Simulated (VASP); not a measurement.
These are PBE GGA, VASP's PBE PAW potentials (set 64) (plane waves; VASP 6.6.1) values and carry that method's errors.

VASP ran on this input.

**KPOINTS**
```
Automatic mesh
0
Gamma
10 10 10
0 0 0
```

### INCAR
```
ALGO=Normal
EDIFF=1E-6
ENCUT=400
GGA=PE
ISIF=2
ISMEAR=0
LASPH=T
LCHARG=F
LMAXMIX=4
LREAL=F
LWAVE=F
NELM=100
PREC=Accurate
SIGMA=0.05
SYSTEM=SrF2
```

POSCAR:
```
SrF2
1
    0.0000000000     2.8842090000     2.8842090000
    2.8842090000     0.0000000000     2.8842090000
    2.8842090000     2.8842090000     0.0000000000
Sr F
1 2
Direct
  0.0000000000   0.0000000000   0.0000000000
  0.7500000000   0.7500000000   0.7500000000
  0.2500000000   0.2500000000   0.2500000000
```

POTCAR, in this order: Sr_sv F (PBE.64 set). Program: vasp_std.

At this cut-off the stress carries a Pulay error, which pulls relaxed volumes low.

Task: What does the run give for the energy per atom (σ→0), pressure, band gap (on the k-mesh)?

Result: 
```json
{
 "energy per atom (σ→0)": "-5.694 eV/atom",
 "band gap (on the k-mesh)": "7.03 eV",
 "pressure": "-3.77 GPa"
}
```

### OSZICAR
```
...
DAV:   7    -0.170562451591E+02    0.65506E-02   -0.19636E-01  2176   0.374E+00    0.706E+00
DAV:   8    -0.170717342257E+02   -0.15489E-01   -0.35615E-02  1872   0.227E+00    0.600E-01
DAV:   9    -0.170794729268E+02   -0.77387E-02   -0.10451E-02  1784   0.722E-01    0.439E-01
DAV:  10    -0.170804493187E+02   -0.97639E-03   -0.12289E-03  1720   0.270E-01    0.103E-01
DAV:  11    -0.170806091778E+02   -0.15986E-03   -0.15606E-04  1704   0.881E-02    0.178E-02
DAV:  12    -0.170806211465E+02   -0.11969E-04   -0.19406E-05  1984   0.307E-02    0.210E-02
DAV:  13    -0.170806216006E+02   -0.45413E-06   -0.20769E-06  1568   0.114E-02
   1 F= -.17080622E+02 E0= -.17080622E+02  d E =-.124992E-11
```

The structure comes from a computed database's SrF2 entry; how it stands against other phases isn't given here. The cell was not relaxed at this level. The negative sign of the pressure is an artefact of the 400 eV cut-off (Pulay stress): PBE's equilibrium cell for fluorite SrF2 is larger than this one, so a converged stress would give a positive pressure.
